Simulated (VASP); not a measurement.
# KZrSe3 (Pm-3m) in VASP: notebook

KZrSe3 is run at these levels: PBEsol; tasks: single point, relaxation of cell and atoms.

Program: VASP 6.6.1. These are calculated values, not measurements. Logs are shortened: lines on timing, memory, paths and dates and some standing lists are left out, and cuts for length are marked.

### Step 1. The cell of the first run

Symmetry: Pm-3m, No. 221, cubic system. Conventional cell: a = 5.222 Å, b = 5.222 Å, c = 5.222 Å, α = 90.00°, β = 90.00°, γ = 90.00°. K (site symmetry m-3m) has 12 Se at 3.69 Å and 8 Zr at 4.52 Å within 4.9 Å. Within 3.4 Å of Zr (site symmetry m-3m) lie 6 Se at 2.61 Å. Within 3.4 Å of Se (site symmetry 4/mmm) lie 2 Zr at 2.61 Å.

### Step 2. Single point, PBEsol

The input, INCAR:

```
SYSTEM = KZrSe3
PREC = Accurate ; ENCUT = 500
EDIFF = 1E-6 ; ISMEAR = -1
SIGMA = 0.1 ; LREAL = .FALSE.
LASPH = .TRUE. ; NELM = 120
ALGO = Normal ; ISIF = 2
LWAVE = .FALSE. ; LCHARG = .FALSE.
GGA = PS ; NBANDS = 28
GGA_COMPAT = .FALSE.
```

The input, KPOINTS:

```
Automatic mesh
0
G
  4 4 4
  0 0 0
```

The input, POSCAR:

```
KZrSe3
1.0
    5.2218912500      0.0000000000      0.0000000000
    0.0000000000      5.2218912500      0.0000000000
    0.0000000000      0.0000000000      5.2218912500
K Zr Se
1 1 3
Direct
    0.0000000000      0.0000000000      0.0000000000
    0.5000000000      0.5000000000      0.5000000000
    0.5000000000      0.5000000000      0.0000000000
    0.0000000000      0.5000000000      0.5000000000
    0.5000000000      0.0000000000      0.5000000000
```

Potentials or basis: VASP PAW PBE potentials, release 64 (K_sv, Zr_sv, Se).

Launch:

```bash
$ cat potpaw_PBE.64/K_sv/POTCAR potpaw_PBE.64/Zr_sv/POTCAR potpaw_PBE.64/Se/POTCAR > POTCAR
$ mpirun -np 1 vasp_std > vasp.out
```

OUTCAR:

```text
SYSTEM = KZrSe3
   PREC = Accurate
   ENCUT = 500
   EDIFF = 1E-6
   ISMEAR = -1
   LREAL = .FALSE.
   LASPH = .TRUE.
   NELM = 120
   ISIF = 2
   GGA = PS

 ion  position               nearest neighbor table
   1  0.000  0.000  0.000-
   2  0.500  0.500  0.500-   3 2.61   4 2.61   5 2.61   3 2.61   5 2.61   4 2.61
   3  0.500  0.500  0.000-   2 2.61   2 2.61
   4  0.000  0.500  0.500-   2 2.61   2 2.61
   5  0.500  0.000  0.500-   2 2.61   2 2.61

  LATTYP: Found a simple cubic cell.
 ALAT       =     5.2218912500

  Lattice vectors:

 A1 = (   5.2218912500,   0.0000000000,   0.0000000000)
 A2 = (   0.0000000000,   5.2218912500,   0.0000000000)
 A3 = (   0.0000000000,   0.0000000000,   5.2218912500)

Analysis of symmetry for initial positions (statically):
=====================================================================
 Subroutine PRICEL returns:
 Original cell was already a primitive cell.

 Routine SETGRP: Setting up the symmetry group for a
 simple cubic supercell.

 Subroutine GETGRP returns: Found 48 space group operations
 (whereof 48 operations were pure point group operations)
 out of a pool of 48 trial point group operations.

The static configuration has the point symmetry O_h .

Analysis of symmetry for dynamics (positions and initial velocities):
=====================================================================
 Subroutine PRICEL returns:
 Original cell was already a primitive cell.

 Routine SETGRP: Setting up the symmetry group for a
 simple cubic supercell.

 Subroutine GETGRP returns: Found 48 space group operations
 (whereof 48 operations were pure point group operations)
 out of a pool of 48 trial point group operations.

The dynamic configuration has the point symmetry O_h .

 Subroutine INISYM returns: Found 48 space group operations
 (whereof 48 operations are pure point group operations),
 and found     1 'primitive' translations

----------------------------------------------------------------------------------------

                                     Primitive cell

  volume of cell :     142.3913

  direct lattice vectors                    reciprocal lattice vectors
     5.221891250  0.000000000  0.000000000     0.191501499  0.000000000  0.000000000
     0.000000000  5.221891250  0.000000000     0.000000000  0.191501499  0.000000000
     0.000000000  0.000000000  5.221891250     0.000000000  0.000000000  0.191501499

  length of vectors
     5.221891250  5.221891250  5.221891250     0.191501499  0.191501499  0.191501499

  position of ions in fractional coordinates (direct lattice)
     0.000000000  0.000000000  0.000000000
     0.500000000  0.500000000  0.500000000
     0.500000000  0.500000000  0.000000000
     0.000000000  0.500000000  0.500000000
     0.500000000  0.000000000  0.500000000

  ion indices of the primitive-cell ions
   primitive index   ion index
                 1           1
                 2           2
                 3           3
                 4           4
                 5           5

----------------------------------------------------------------------------------------

 KPOINTS: Automatic mesh

Automatic generation of k-mesh.
 Grid dimensions read from file:
 generate k-points for:    4    4    4

 Generating k-lattice:

  Cartesian coordinates                     Fractional coordinates (reciprocal lattice)
     0.047875375  0.000000000  0.000000000     0.250000000  0.000000000  0.000000000
     0.000000000  0.047875375  0.000000000     0.000000000  0.250000000  0.000000000
     0.000000000  0.000000000  0.047875375     0.000000000  0.000000000  0.250000000

  Length of vectors
     0.047875375  0.047875375  0.047875375

  Shift w.r.t. Gamma in fractional coordinates (k-lattice)
     0.000000000  0.000000000  0.000000000

 Subroutine IBZKPT returns following result:
 ===========================================

 Found     10 irreducible k-points:

 Following reciprocal coordinates:
            Coordinates               Weight
  0.000000  0.000000  0.000000      1.000000
  0.250000  0.000000  0.000000      6.000000
  0.500000  0.000000  0.000000      3.000000
  0.250000  0.250000  0.000000     12.000000
  0.500000  0.250000  0.000000     12.000000
  0.500000  0.500000  0.000000      3.000000
  0.250000  0.250000  0.250000      8.000000
  0.500000  0.250000  0.250000     12.000000
  0.500000  0.500000  0.250000      6.000000
  0.500000  0.500000  0.500000      1.000000
   k-points           NKPTS =     10   k-points in BZ     NKDIM =     10   number of bands    NBANDS=     28
   number of dos      NEDOS =    301   number of ions     NIONS =      5
   total plane-waves  NPLWV =  64000
   dimension x,y,z NGX =    40 NGY =   40 NGZ =   40
   dimension x,y,z NGXF=    80 NGYF=   80 NGZF=   80
   ions per type =               1   1   3
   NGX,Y,Z   is equivalent  to a cutoff of  12.73, 12.73, 12.73 a.u.
   NGXF,Y,Z  is equivalent  to a cutoff of  25.47, 25.47, 25.47 a.u.
 SYSTEM =  KZrSe3
   PREC   = accura    normal or accurate (medium, high low for compatibility)
   ISTART =      0    job   : 0-new  1-cont  2-samecut
   ICHARG =      2    charge: 1-file 2-atom 10-const
   ISPIN  =      1    spin polarized calculation?
   LNONCOLLINEAR =      F non collinear calculations
   LSORBIT =      F    spin-orbit coupling
   LASPH  =      T    aspherical Exc in radial PAW
   ENCUT  =  500.0 eV  36.75 Ry    6.06 a.u.   9.52  9.52  9.52*2*pi/ulx,y,z
   NELM   =    120;   NELMIN=  2; NELMDL= -5     # of ELM steps
   EDIFF  = 0.1E-05   stopping-criterion for ELM
   LREAL  =      F    real-space projection
   EDIFFG = 0.1E-04   stopping-criterion for IOM
   NSW    =      0    number of steps for IOM
   IBRION =     -1    ionic relax: 0-MD 1-quasi-New 2-CG
   NFREE  =      0    steps in history (QN), initial steepest desc. (CG)
   ISIF   =      2    stress and relaxation
   ISYM   =      2    0-nonsym 1-usesym 2-fastsym
   POTIM  = 0.5000    time-step for ionic-motion
   TEBEG  =    0.0;   TEEND  =   0.0 temperature during run
   PSTRESS=    0.0 pullay stress
   NELECT =      39.0000    total number of electrons
   NUPDOWN=      -1.0000    fix difference up-down
   EMIN   =  10.00;   EMAX   =-10.00  energy-range for DOS
   EFERMI =   0.00;   METHOD = LEGACY
   ISMEAR =    -1;   SIGMA  =   0.10  broadening in eV -4-tet -1-fermi 0-gaus
   EFERMI_NEDOS =   21; number of points for ismear=-14 and -15
   IALGO  =     38    algorithm
   IMIX   =      4    mixing-type and parameters
     AMIX     =   0.40;   BMIX     =  1.00
     AMIX_MAG =   1.60;   BMIX_MAG =  1.00
  volume/ion in A,a.u.               =      28.48       192.18
  Fermi-wavevector in a.u.,A,eV,Ry     =   1.063168  2.009096 15.379020  1.130326
  Thomas-Fermi vector in A             =   2.198644
   LORBIT       =      0    0 simple, 1 ext, 2 COOP (PROOUT), +10 PAW based schemes
   GGA     = PS    functional components
   LHFCALC =     F    Hartree Fock is set to
   AEXX    =    0.0000 exact exchange contribution
   IVDW    =     0    specifies the selected vdW correction
   LEPSILON=     F    determine dielectric tensor
   LRPA    =     F    only Hartree local field effects (RPA)
 non-spin polarized calculation
  energy-cutoff  :      500.00
  volume of cell :      142.39
 maximum number of plane-waves:      3695
 NGX is ok and might be reduce to    40
   NGX = 19   NGY = 19   NGZ = 19

 number of electron      39.0000001 magnetization

 Free energy of the ion-electron system (eV)
  ---------------------------------------------------
  ext. energy  EPLUGINS =         0.00000000
  ---------------------------------------------------
  free energy    TOTEN  =       -27.09690889 eV

  energy without entropy =      -26.96263653  energy(sigma->0) =      -27.02977271

 E-fermi :   2.2282     XC(G=0):  -8.9330

 val. band max:        2.1247739768   @ k =   0.2500   0.2500   0.2500
 cond. band min:       2.2556549184   @ k =   0.5000   0.2500   0.2500
 fundamental gap:      0.1308809416
 Fermi energy:         2.2281791813

 k-point     1 :       0.0000    0.0000    0.0000
  band No.  band energies     occupation
      1     -46.7303      2.00000
      2     -27.0838      2.00000
      3     -24.8268      2.00000
      4     -24.8268      2.00000
      5     -24.8268      2.00000
      6     -10.6357      2.00000
[... 20 lines left out ...]
     27       7.1996      0.00000
     28       7.1996      0.00000

 k-point     2 :       0.2500    0.0000    0.0000
  band No.  band energies     occupation
      1     -46.7304      2.00000
      2     -27.0836      2.00000
      3     -24.8328      2.00000
      4     -24.8265      2.00000
      5     -24.8265      2.00000
      6     -10.7308      2.00000
[... 20 lines left out ...]
     27       7.6321      0.00000
     28       8.0649      0.00000

 k-point     3 :       0.5000    0.0000    0.0000
  band No.  band energies     occupation
      1     -46.7304      2.00000
      2     -27.0834      2.00000
      3     -24.8387      2.00000
      4     -24.8263      2.00000
      5     -24.8263      2.00000
      6     -10.7877      2.00000
[... 20 lines left out ...]
     27       8.2078      0.00000
     28       8.7525      0.00000

 k-point     4 :       0.2500    0.2500    0.0000
  band No.  band energies     occupation
      1     -46.7304      2.00000
      2     -27.0834      2.00000
      3     -24.8325      2.00000
      4     -24.8325      2.00000
      5     -24.8263      2.00000
      6     -10.7183      2.00000
[... 144 lines left out ...]
     27       8.6524      0.00000
     28       9.2298      0.00000

 k-point     9 :       0.5000    0.5000    0.2500
  band No.  band energies     occupation
      1     -46.7305      2.00000
      2     -27.0829      2.00000
      3     -24.8379      2.00000
      4     -24.8379      2.00000
      5     -24.8317      2.00000
      6     -10.6685      2.00000
[... 20 lines left out ...]
     27       8.6858      0.00000
     28       8.7711      0.00000

 k-point    10 :       0.5000    0.5000    0.5000
  band No.  band energies     occupation
      1     -46.7305      2.00000
      2     -27.0827      2.00000
      3     -24.8376      2.00000
      4     -24.8376      2.00000
      5     -24.8376      2.00000
      6     -10.6502      2.00000
[... 20 lines left out ...]
     27       7.8017      0.00000
     28      10.2835      0.00000

------------------------ aborting loop because EDIFF is reached ----------------------------------------

  FORCE on cell =-STRESS in cart. coord.  units (eV):
  Direction    XX          YY          ZZ          XY          YZ          ZX
  --------------------------------------------------------------------------------------
  -------------------------------------------------------------------------------------
  Total        0.1055880      0.1055880      0.1055880      0.0000000      0.0000000     -0.0000000
  in kB        1.1880695      1.1880695      1.1880695      0.0000000      0.0000000     -0.0000000
  external PRESSURE =       1.1880695 kB  Pullay stress =       0.0000000 kB

 VOLUME and BASIS-vectors are now :
 -----------------------------------------------------------------------------
  energy-cutoff  :      500.00
  volume of cell :      142.39
      direct lattice vectors                 reciprocal lattice vectors
     5.221891250  0.000000000  0.000000000     0.191501499  0.000000000  0.000000000
     0.000000000  5.221891250  0.000000000     0.000000000  0.191501499  0.000000000
     0.000000000  0.000000000  5.221891250     0.000000000  0.000000000  0.191501499

 POSITION                                       TOTAL-FORCE (eV/Angst)
 -----------------------------------------------------------------------------------
      0.00000      0.00000      0.00000         0.000000      0.000000      0.000000
      2.61095      2.61095      2.61095         0.000000      0.000000      0.000000
      2.61095      2.61095      0.00000         0.000000      0.000000      0.000000
      0.00000      2.61095      2.61095         0.000000      0.000000      0.000000
      2.61095      0.00000      2.61095         0.000000      0.000000      0.000000
 -----------------------------------------------------------------------------------
    total drift:                                0.000000      0.000000     -0.000000

  FREE ENERGIE OF THE ION-ELECTRON SYSTEM (eV)
  ---------------------------------------------------
  free  energy   TOTEN  =       -27.0969088926 eV

  energy  without entropy=      -26.9626365286  energy(sigma->0) =      -27.02977271
```

Run time: 44 s. Hardware: 1 thread of Intel Xeon 8481C, shared host; peak memory 0.26 GiB.

Results:

```yaml
Free_energy: -27.0969 eV
Pressure: 0.1 GPa
Band_gap_on_the_k_mesh: zero (an odd number of electrons rules out a gap without spin polarisation)
```

Caveat: the PAW data sets were made with another functional, which shifts forces and pressure a little; an odd number of electrons without spin polarisation forces a metal; a magnetic or distorted state may lie lower.

(Part 1 of 3 ends here.)

The gap in the log of VASP goes by the Fermi energy; the results here count the filled bands.